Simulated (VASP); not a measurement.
Computed with PBEsol GGA, VASP's PBE PAW potentials (set 64) (plane waves; VASP).

Input for VASP

### POSCAR
```
TmS
3.7902030
  0.0000000000   0.7071066995   0.7071066995
  0.7071066995   0.0000000000   0.7071066995
  0.7071066995   0.7071066995   0.0000000000
Tm S
1 1
Direct
  0.5000000000   0.5000000000   0.5000000000
  0.0000000000   0.0000000000   0.0000000000
```

**INCAR**
```
# general
SYSTEM  = TmS
PREC    = Accurate
ENCUT   = 530   # plane-wave cut-off (eV)
LREAL   = .FALSE.   # projection in real space or not
LASPH   = .TRUE.   # aspherical one-centre terms

# electronic loop
EDIFF   = 1E-7
NELM    = 100   # most electronic steps
ALGO    = Normal   # blocked Davidson
LMAXMIX = 6

# smearing
ISMEAR  = 1
SIGMA   = 0.1

# functional
GGA     = PS   # PBEsol

# ions
IBRION  = 6   # finite differences
NSW     = 1
ISIF    = 3   # ions, shape and volume
POTIM   = 0.015   # step
NFREE   = 2

# output
LWAVE   = .FALSE.
LCHARG  = .FALSE.
```

File KPOINTS:
```
Automatic mesh
0
Gamma
11 11 11
0 0 0
```

POTCAR, in this order: Tm_3 S (PBE.64 set). Program: vasp_std.

The resulting files:

OUTCAR:
```


   1 f  =    8.691705 THz    54.611591 2PiTHz  289.924060 cm-1    35.945986 meV

   2 f  =    8.691705 THz    54.611591 2PiTHz  289.924060 cm-1    35.945986 meV

   3 f  =    8.691705 THz    54.611591 2PiTHz  289.924060 cm-1    35.945986 meV

   4 f/i=    0.000317 THz     0.001994 2PiTHz    0.010586 cm-1     0.001312 meV

   5 f/i=    0.000317 THz     0.001994 2PiTHz    0.010586 cm-1     0.001312 meV

   6 f/i=    0.000317 THz     0.001994 2PiTHz    0.010586 cm-1     0.001312 meV

 ELASTIC MODULI CONTR FROM IONIC RELAXATION (kBar)
 Direction    XX          YY          ZZ          XY          YZ          ZX
 --------------------------------------------------------------------------------
 XX           0.0000      0.0000      0.0000      0.0000      0.0000      0.0000
 YY           0.0000      0.0000      0.0000      0.0000      0.0000      0.0000
 ZZ           0.0000      0.0000      0.0000      0.0000      0.0000      0.0000
 XY           0.0000      0.0000      0.0000      0.0000      0.0000      0.0000
 YZ           0.0000      0.0000      0.0000      0.0000      0.0000      0.0000
 ZX           0.0000      0.0000      0.0000      0.0000      0.0000      0.0000
 --------------------------------------------------------------------------------

 TOTAL ELASTIC MODULI (kBar)
 Direction    XX          YY          ZZ          XY          YZ          ZX
 --------------------------------------------------------------------------------
 XX        2793.2567    310.8338    310.8338      0.0000     -0.0000      0.0000
 YY         310.8338   2793.2567    310.8338     -0.0000      0.0000     -0.0000
 ZZ         310.8338    310.8338   2793.2567     -0.0000     -0.0000     -0.0000
 XY           0.0000     -0.0000     -0.0000    164.7769      0.0000      0.0000
 YZ          -0.0000      0.0000     -0.0000      0.0000    164.7769      0.0000
 ZX           0.0000     -0.0000     -0.0000      0.0000      0.0000    164.7769
 --------------------------------------------------------------------------------
```
(Selected blocks of OUTCAR.)

The 4f electrons are frozen in the core of the lanthanide potential, so 4f levels, which can set the real gap, and their magnetism are missing. Finite-difference elastic constants of metals are sensitive to mesh and smearing; shear constants can be off by tens of GPa.

The structure comes from a computed database's TmS entry (Fm-3m); how it stands against other phases isn't given here. It was relaxed first. The electron count is odd and the run is not spin-polarised, which forces a metal.
